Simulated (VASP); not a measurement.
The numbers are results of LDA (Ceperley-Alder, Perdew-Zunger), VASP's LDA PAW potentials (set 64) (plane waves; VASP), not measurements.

VASP ran on this input.

File POSCAR:
```
K3BrO
1
    5.0672510000     0.0000000000     0.0000000000
    0.0000000000     5.0672510000     0.0000000000
    0.0000000000     0.0000000000     5.0672510000
K Br O
3 1 1
Direct
  0.0000000000   0.0000000000   0.5000000000
  0.5000000000   0.0000000000   0.0000000000
  0.0000000000   0.5000000000   0.0000000000
  0.5000000000   0.5000000000   0.5000000000
  0.0000000000   0.0000000000   0.0000000000
```

INCAR:
```
SYSTEM = K3BrO
PREC = Accurate
ENCUT = 400
EDIFF = 1E-6
NELM = 100
ALGO = Normal
LREAL = .FALSE.
LASPH = .TRUE.
ISMEAR = 0
SIGMA = 0.01
LMAXMIX = 4
LWAVE = .FALSE.
LCHARG = .FALSE.
ISIF = 2
```

File KPOINTS:
```
Automatic mesh
0
Gamma
4 4 4
0 0 0
```

POTCAR, in this order: K_sv Br O (LDA.64 set). Program: vasp_std.

The resulting files:

### OUTCAR
```
 ion  position               nearest neighbor table
   1  0.000  0.000  0.500-   5 2.53   5 2.53   2 3.58   2 3.58   3 3.58   3 3.58   3 3.58   3 3.58
                             2 3.58   2 3.58
   2  0.500  0.000  0.000-   5 2.53   5 2.53   1 3.58   1 3.58   3 3.58   1 3.58   3 3.58   3 3.58
                             1 3.58   3 3.58
   3  0.000  0.500  0.000-   5 2.53   5 2.53   1 3.58   1 3.58   1 3.58   2 3.58   2 3.58   1 3.58
                             2 3.58   2 3.58
   4  0.500  0.500  0.500-
   5  0.000  0.000  0.000-   1 2.53   2 2.53   3 2.53   1 2.53   3 2.53   2 2.53
  LATTYP: Found a simple cubic cell.
 ALAT       =     5.0672510000
 Subroutine PRICEL returns:
 Original cell was already a primitive cell.
 Subroutine GETGRP returns: Found 48 space group operations
The static configuration has the point symmetry O_h .
The dynamic configuration has the point symmetry O_h .
 Subroutine INISYM returns: Found 48 space group operations
 Subroutine IBZKPT returns following result:
 Found     10 irreducible k-points:

 Following reciprocal coordinates:
            Coordinates               Weight
  0.000000  0.000000  0.000000      1.000000
  0.250000  0.000000  0.000000      6.000000
  0.500000  0.000000  0.000000      3.000000
  0.250000  0.250000  0.000000     12.000000
  0.500000  0.250000  0.000000     12.000000
  0.500000  0.500000  0.000000      3.000000
  0.250000  0.250000  0.250000      8.000000
  0.500000  0.250000  0.250000     12.000000
  0.500000  0.500000  0.250000      6.000000
  0.500000  0.500000  0.500000      1.000000
   k-points           NKPTS =     10   k-points in BZ     NKDIM =     10   number of bands    NBANDS=     24
   number of dos      NEDOS =    301   number of ions     NIONS =      5
   total plane-waves  NPLWV =  46656
   dimension x,y,z NGX =    36 NGY =   36 NGZ =   36
   dimension x,y,z NGXF=    72 NGYF=   72 NGZF=   72
   ions per type =               3   1   1
   PREC   = accura    normal or accurate (medium, high low for compatibility)
   ISTART =      0    job   : 0-new  1-cont  2-samecut
...
```

File OSZICAR:
```
       N       E                     dE             d eps       ncg     rms          rms(c)
DAV:   1     0.276205128274E+03    0.27621E+03   -0.16573E+04   480   0.124E+03
DAV:   2    -0.248149572099E+01   -0.27869E+03   -0.27572E+03   600   0.390E+02
DAV:   3    -0.237068041747E+02   -0.21225E+02   -0.21198E+02   776   0.899E+01
DAV:   4    -0.242074987549E+02   -0.50069E+00   -0.50021E+00   696   0.137E+01
DAV:   5    -0.242219510010E+02   -0.14452E-01   -0.14452E-01   704   0.181E+00    0.121E+01
DAV:   6    -0.189181439282E+02    0.53038E+01   -0.29120E+01   528   0.207E+01    0.105E+01
DAV:   7    -0.186476090122E+02    0.27053E+00   -0.23265E+00   592   0.671E+00    0.758E+00
DAV:   8    -0.183633148245E+02    0.28429E+00   -0.89149E-01   584   0.558E+00    0.159E+00
DAV:   9    -0.183511314458E+02    0.12183E-01   -0.23007E-01   608   0.172E+00    0.442E-01
DAV:  10    -0.183551896616E+02   -0.40582E-02   -0.10490E-01   544   0.110E+00    0.370E-01
DAV:  11    -0.183504917287E+02    0.46979E-02   -0.24068E-02   608   0.575E-01    0.135E-01
DAV:  12    -0.183504579853E+02    0.33743E-04   -0.19489E-03   664   0.145E-01    0.810E-02
DAV:  13    -0.183504790793E+02   -0.21094E-04   -0.97170E-05   600   0.448E-02    0.901E-03
DAV:  14    -0.183504793846E+02   -0.30525E-06   -0.13669E-05   560   0.153E-02    0.103E-02
DAV:  15    -0.183504793419E+02    0.42735E-07   -0.16309E-06   384   0.626E-03
   1 F= -.18350479E+02 E0= -.18350479E+02  d E =-.373452E-24
```

**OUTCAR**
```
------------------------ aborting loop because EDIFF is reached ----------------------------------------
  FORCE on cell =-STRESS in cart. coord.  units (eV):
  Direction    XX          YY          ZZ          XY          YZ          ZX
  --------------------------------------------------------------------------------------
  Total       -0.8061742     -0.8061742     -0.8061742     -0.0000000     -0.0000000      0.0000000
  in kB       -9.9270957     -9.9270957     -9.9270957     -0.0000000     -0.0000000      0.0000000
  external PRESSURE =      -9.9270957 kB  Pullay stress =       0.0000000 kB
  volume of cell :      130.11
      direct lattice vectors                 reciprocal lattice vectors
     5.067251000  0.000000000  0.000000000     0.197345661  0.000000000  0.000000000
     0.000000000  5.067251000  0.000000000     0.000000000  0.197345661  0.000000000
     0.000000000  0.000000000  5.067251000     0.000000000  0.000000000  0.197345661
 POSITION                                       TOTAL-FORCE (eV/Angst)
 -----------------------------------------------------------------------------------
      0.00000      0.00000      2.53363         0.000000      0.000000      0.000000
      2.53363      0.00000      0.00000         0.000000      0.000000      0.000000
      0.00000      2.53363      0.00000         0.000000      0.000000      0.000000
      2.53363      2.53363      2.53363         0.000000      0.000000      0.000000
      0.00000      0.00000      0.00000         0.000000      0.000000      0.000000
 -----------------------------------------------------------------------------------
    total drift:                                0.000000      0.000000     -0.000000
  FREE ENERGIE OF THE ION-ELECTRON SYSTEM (eV)
  ---------------------------------------------------
  free  energy   TOTEN  =       -18.3504793419 eV

  energy  without entropy=      -18.3504793419  energy(sigma->0) =      -18.35047934
```
(Selected blocks of OUTCAR.)

At this cut-off the stress carries a Pulay error, which pulls relaxed volumes low.

The structure comes from a computed database's K3BrO entry (Pm-3m); how it stands against other phases isn't given here. The cell was not relaxed at this level. The run is one of a series of settings (GGA removed, POTCAR K_sv Br O (LDA.64 set) against the base run), some of them coarse on purpose.
